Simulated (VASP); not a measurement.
These are PBE GGA, VASP's PBE PAW potentials (set 64) (plane waves; VASP) values and carry that method's errors.

A VASP calculation is set up with these files.

**KPOINTS**
```
Automatic mesh
0
Gamma
1 1 1
0 0 0
```

**POSCAR**
```
Al36N35
1
    4.6932676572    -8.1289780179     0.0000000000
    4.6932676572     8.1289780179     0.0000000000
    0.0000000000     0.0000000000    10.0192026156
Al N
36 35
Direct
  0.2255083491   0.1130568467   0.2503981220
  0.1106823260   0.2215357560   0.0006313495
  0.2225884254   0.1112143125   0.7481404039
  0.1143415615   0.2237232299   0.4990480084
  0.2253839966   0.4450171797   0.2499830647
  0.1112645894   0.5554554431   0.0018686483
  0.2208086552   0.4450163198   0.7515701179
  0.1117681180   0.5568307555   0.5003740683
  0.2222023901   0.7774561034   0.2508248402
  0.1113233099   0.8897569153   0.0018489791
  0.2230251301   0.7788633472   0.7501269606
  0.1108065431   0.8888064788   0.4992614867
  0.5543430596   0.1130470755   0.2503147470
  0.4446873897   0.2224172850   0.9903651490
  0.5555909893   0.1112082702   0.7481531219
  0.4631192686   0.2602789742   0.4976944441
  0.5516000773   0.4371535571   0.2505965899
  0.4454463048   0.5549991352   0.9929365936
  0.5564200262   0.4456933441   0.7331414758
  0.4437379941   0.5378028666   0.5057516565
  0.5539331612   0.7724806368   0.2503285903
  0.4455752997   0.8897882402   0.0017747341
  0.5554844483   0.7803291768   0.7512719003
  0.4448858783   0.8888829296   0.4991179758
  0.8886647149   0.1105429598   0.2524039219
  0.7778785213   0.2216117832   0.0007397199
  0.8891367391   0.1113606267   0.7493307381
  0.7761791167   0.2237908443   0.4991752548
  0.8864343097   0.4450775198   0.2500665281
  0.7764872052   0.5550216417   0.9931876889
  0.8913366625   0.4451186781   0.7518488496
  0.7613721893   0.5384374732   0.5062752517
  0.8854476799   0.7724994508   0.2504291950
  0.7783086007   0.8895827745   0.0017177888
  0.8919589051   0.7804958376   0.7515178286
  0.7755730459   0.8843592403   0.5000403679
  0.2228306747   0.1111709614   0.4404640723
  0.1102183777   0.2214616502   0.1916128949
  0.2187832821   0.1094910557   0.9394645842
  0.1106831794   0.2227797156   0.6912230159
  0.2190629182   0.4456179895   0.4404597034
  0.1111396912   0.5554966660   0.1920075203
  0.2191589435   0.4427064063   0.9419929183
  0.1120250505   0.5570161109   0.6921163041
  0.2225052925   0.7782177645   0.4415870447
  0.1100134785   0.8878470796   0.1928759324
  0.2227510502   0.7783713839   0.9423715798
  0.1120633172   0.8894417838   0.6908098484
  0.5551177784   0.1115334775   0.4404283868
  0.4407181002   0.2146467599   0.1784711072
  0.5577472299   0.1095759402   0.9395007311
  0.4416562728   0.2163886561   0.6963179344
  0.4434625255   0.5556879212   0.1824818071
  0.5558432153   0.4446544180   0.9328985683
  0.4398230288   0.5615586436   0.7004686815
  0.5531366358   0.7693699459   0.4422339057
  0.4447787562   0.8878647257   0.1927990575
  0.5577305807   0.7813271644   0.9420164568
  0.4444645504   0.8894643153   0.6906681631
  0.8878339262   0.1089993459   0.4431396613
  0.7780943599   0.2215413525   0.1916919617
  0.8889401437   0.1109291907   0.9414915690
  0.7790595908   0.2229025190   0.6913276541
  0.8930826210   0.4456769964   0.4405976768
  0.7786551466   0.5555017823   0.1828691366
  0.8905639166   0.4428200031   0.9422516753
  0.7890187072   0.5617948730   0.7008660978
  0.8831856797   0.7695356011   0.4423212517
  0.7777255176   0.8885579948   0.1929114959
  0.8907010117   0.7813329072   0.9422488399
  0.7781144674   0.8892058894   0.6917826005
```

INCAR:
```
# general
SYSTEM     = Al36N35
PREC       = Normal
ENCUT      = 400   # plane-wave cut-off (eV)
LREAL      = Auto
LASPH      = .True.
ISYM       = 0
NELECT     = 285.0

# electronic loop
EDIFF      = 1E-6   # SCF stop (eV)
NELM       = 100
NELMIN     = 4
ALGO       = Fast   # Davidson, then RMM-DIIS

# smearing
ISMEAR     = 0
SIGMA      = 0.05

# functional
GGA        = PE

# spin
ISPIN      = 2
MAGMOM     = 71*0.0141
NUPDOWN    = 1

# output
LWAVE      = .True.
LCHARG     = .False.
LORBIT     = 11

# other
LHYPERFINE = .True.
```

POTCAR, in this order: Al N (PBE.64 set). Program: vasp_gam. Read from the step before: WAVECAR.

The run wrote:

File OSZICAR:
```
       N       E                     dE             d eps       ncg     rms          rms(c)
DAV:   1    -0.499921599302E+03   -0.49992E+03   -0.77476E-06   760   0.629E-03    0.226E-03
RMM:   2    -0.499921599235E+03    0.67177E-07   -0.10194E-06   440   0.251E-03    0.159E-03
RMM:   3    -0.499921599201E+03    0.34186E-07   -0.41275E-07   544   0.126E-03    0.812E-04
RMM:   4    -0.499921599206E+03   -0.53369E-08   -0.78956E-08   304   0.623E-04
   1 F= -.49992160E+03 E0= -.49992160E+03  d E =-.287782E-16  mag=     1.0000
```

### OUTCAR
```
------------------------ aborting loop because EDIFF is reached ----------------------------------------
  FORCE on cell =-STRESS in cart. coord.  units (eV):
  Direction    XX          YY          ZZ          XY          YZ          ZX
  --------------------------------------------------------------------------------------
  Total        5.9532279      9.1591582      8.2461564     -2.7261779      1.0542613      1.9915867
  in kB       12.4763821     19.1951591     17.2817501     -5.7133437      2.2094513      4.1738360
  external PRESSURE =      16.3177638 kB  Pullay stress =       0.0000000 kB
  volume of cell :      764.49
      direct lattice vectors                 reciprocal lattice vectors
     4.693267657 -8.128978018  0.000000000     0.106535582 -0.061508347  0.000000000
     4.693267657  8.128978018  0.000000000     0.106535582  0.061508347  0.000000000
     0.000000000  0.000000000 10.019202616     0.000000000  0.000000000  0.099808342
 POSITION                                       TOTAL-FORCE (eV/Angst)
 -----------------------------------------------------------------------------------
      1.58898     -0.91412      2.50879        -0.000585     -0.003073      0.005987
      1.55919      0.90113      0.00633        -0.003760      0.005911      0.002151
      1.56663     -0.90536      7.49577         0.001308      0.003531     -0.005593
      1.58663      0.88916      5.00006         0.006436     -0.004306      0.003919
      3.14637      1.78539      2.50463        -0.000860     -0.002687      0.009017
      3.12910      3.61082      0.01872        -0.009803     -0.005367      0.003595
      3.12489      1.82258      7.53013        -0.000261      0.008617      0.005215
      3.13791      3.61790      5.01335         0.002311     -0.000884      0.013326
      4.69166      4.51365      2.51306        -0.007001     -0.001094     -0.021590
      4.69834      6.32787      0.01853         0.000808      0.013347      0.002872
      4.70213      4.51840      7.51567        -0.003596      0.005649     -0.015419
      4.69145      6.32434      5.00220         0.003373     -0.001339      0.007638
      3.13224     -3.58729      2.50795         0.002801      0.003036      0.007208
      3.13090     -1.80683      9.92267         0.000209      0.002742      0.006437
      3.12947     -3.61238      7.49590         0.004437      0.002549     -0.004924
      3.39510     -1.64888      4.98650         0.010657     -0.005396     -0.014430
      4.64049     -0.93033      2.51078        -0.007909     -0.011194      0.000366
      4.69536      0.89055      9.94843        -0.005761      0.000969      0.010715
      4.70319     -0.90009      7.34549         0.003474      0.003935     -0.003324
      4.60663      0.76465      5.06723         0.005312     -0.001261      0.009983
      6.22521      1.77657      2.50809        -0.000712     -0.001577      0.005168
      6.26722      3.61100      0.01778         0.006578     -0.002650      0.000942
      6.26933      1.82776      7.52715         0.002667      0.004422      0.001972
      6.25973      3.60924      5.00076        -0.001669      0.004924      0.012833
      4.68955     -6.32533      2.52889         0.001129     -0.000433     -0.017945
      4.69088     -4.52188      0.00741        -0.000663     -0.006701     -0.001698
      4.69560     -6.32252      7.50770         0.001252     -0.000221     -0.003061
      4.69313     -4.49035      5.00134        -0.004006      0.005125     -0.005076
      6.24914     -3.58778      2.50547        -0.005108      0.001757      0.006293
      6.24913     -1.80029      9.95095        -0.002372     -0.005345      0.015662
      6.27234     -3.62730      7.53293         0.007008     -0.000792      0.000036
      6.10035     -1.81223      5.07247        -0.001257      0.002452      0.008953
      7.78119     -0.91815      2.50910        -0.006264      0.001268      0.002874
      7.82786      0.90455      0.01721         0.006097      0.005645     -0.006163
      7.84928     -0.90608      7.52961         0.007064     -0.002547      0.003019
      7.79051      0.88432      5.01001        -0.006266     -0.006528     -0.001325
      1.56756     -0.90768      4.41310         0.001412     -0.000731     -0.004603
      1.55666      0.90429      1.91981         0.003154     -0.002522     -0.001176
      1.54068     -0.88843      9.41269         0.009513      0.000676     -0.011994
      1.56503      0.91123      6.92550        -0.001891      0.005700      0.000460
      3.11953      1.84166      4.41306         0.002625     -0.007059      0.002602
      3.12870      3.61217      1.92376        -0.014843     -0.007333      0.005427
      3.10631      1.81721      9.43802         0.007277     -0.009308      0.001697
      3.13999      3.61732      6.93445        -0.002016     -0.000447     -0.004944
      4.69666      4.51737      4.42435         0.008490     -0.000664      0.002998
      4.68323      6.32299      1.93246        -0.007316      0.008925     -0.000346
      4.69854      4.51663      9.44181         0.002040      0.000505     -0.017686
      4.70033      6.31929      6.92136         0.006943      0.002535     -0.003604
      3.12877     -3.60589      4.41274         0.005785      0.001555     -0.001246
      3.07580     -1.83773      1.78814        -0.008789     -0.006357     -0.003350
      3.13193     -3.64317      9.41305         0.002027      0.008107     -0.016243
      3.08838     -1.83120      6.97655         0.010103      0.002751     -0.021419
      4.68928      0.91228      1.82832        -0.005915     -0.011207      0.022769
      4.69560     -0.90385      9.34690        -0.000806      0.002827      0.001083
      4.69975      0.98959      7.01814         0.000672      0.002419      0.009692
      6.20688      1.75776      4.43083         0.002045     -0.003848     -0.009965
      6.25445      3.60184      1.93169         0.005585     -0.007865      0.006464
      6.28456      1.81761      9.43825        -0.009818     -0.009574      0.002118
      6.26049      3.61739      6.91994         0.005928      0.006743      0.000613
      4.67841     -6.33113      4.43991         0.003439      0.002886      0.006558
      4.69156     -4.52421      1.92060        -0.003218      0.001583     -0.002763
      4.69265     -6.32443      9.43299        -0.003943      0.000402     -0.007938
      4.70248     -4.52099      6.92655         0.004281     -0.004989     -0.003131
      6.28316     -3.63695      4.41444        -0.003247      0.002497      0.001707
      6.26156     -1.81401      1.83220        -0.005780      0.000655      0.015461
      6.25793     -3.63970      9.44061        -0.007302      0.008400     -0.004051
      6.33973     -1.84710      7.02212        -0.000995     -0.006683      0.004165
      7.75666     -0.92386      4.43171         0.002067      0.001211     -0.007514
      7.82031      0.90095      1.93282        -0.005600     -0.003210     -0.003589
      7.84730     -0.88905      9.44058        -0.015299      0.002304      0.000134
      7.82518      0.90306      6.93111         0.008324      0.006632     -0.004018
 -----------------------------------------------------------------------------------
    total drift:                               -0.004460      0.001338      0.013667
  FREE ENERGIE OF THE ION-ELECTRON SYSTEM (eV)
  ---------------------------------------------------
  free  energy   TOTEN  =      -499.9215992063 eV

  energy  without entropy=     -499.9215992063  energy(sigma->0) =     -499.92159921

 total charge

# of ion       s       p       d       tot
------------------------------------------
    1        0.362   0.433   0.000   0.795
    2        0.365   0.440   0.000   0.805
    3        0.366   0.447   0.000   0.812
    4        0.362   0.432   0.000   0.794
    5        0.361   0.431   0.000   0.793
    6        0.364   0.441   0.000   0.805
    7        0.366   0.449   0.000   0.815
    8        0.369   0.445   0.000   0.813
    9        0.364   0.439   0.000   0.802
   10        0.364   0.439   0.000   0.803
   11        0.364   0.436   0.000   0.800
   12        0.365   0.427   0.000   0.792
   13        0.362   0.433   0.000   0.795
...
```
(Selected blocks of OUTCAR.)

### OUTCAR
```
 val. band max:        9.3998969538   @ k =   0.0000   0.0000   0.0000

 cond. band min:      10.1946007535   @ k =   0.0000   0.0000   0.0000


 Fermi energy:         9.6996764893

 spin component 1

 k-point     1 :       0.0000    0.0000    0.0000
  band No.  band energies     occupation
      1      -9.1564      1.00000
      2      -8.2985      1.00000
      3      -8.2492      1.00000
      4      -8.0484      1.00000
      5      -8.0153      1.00000
      6      -7.9786      1.00000
      7      -7.9312      1.00000
      8      -7.8905      1.00000
      9      -7.6798      1.00000
     10      -7.4093      1.00000
     11      -7.3989      1.00000
     12      -7.3802      1.00000
     13      -7.3714      1.00000
     14      -7.3390      1.00000
     15      -7.2789      1.00000
     16      -7.2600      1.00000
     17      -7.2519      1.00000
     18      -7.2357      1.00000
     19      -7.2057      1.00000
     20      -7.1153      1.00000
     21      -7.0474      1.00000
     22      -6.9055      1.00000
     23      -6.7968      1.00000
     24      -6.7413      1.00000
     25      -6.7239      1.00000
     26      -6.6984      1.00000
     27      -6.6311      1.00000
     28      -6.6296      1.00000
     29      -6.6080      1.00000
     30      -6.5890      1.00000
     31      -6.5755      1.00000
     32      -6.4843      1.00000
     33      -6.4575      1.00000
     34      -6.4568      1.00000
     35      -6.3836      1.00000
     36       0.0174      1.00000
     37       0.3477      1.00000
     38       1.0476      1.00000
     39       1.0633      1.00000
     40       1.0681      1.00000
     41       1.0960      1.00000
     42       1.1155      1.00000
     43       1.1334      1.00000
     44       1.1346      1.00000
     45       1.1591      1.00000
     46       1.1610      1.00000
     47       1.1668      1.00000
     48       1.1850      1.00000
     49       1.2057      1.00000
...
```

At this cut-off the stress carries a Pulay error, which pulls relaxed volumes low. The cell is charged, with a uniform compensating background.  The supercell is sampled at Γ alone, which is coarse: total energies, pressure and levels can be off, energies of defects by several tenths of an eV.

The cell is a supercell with a defect, built from AlN (wurtzite): vac_N, charge -2.
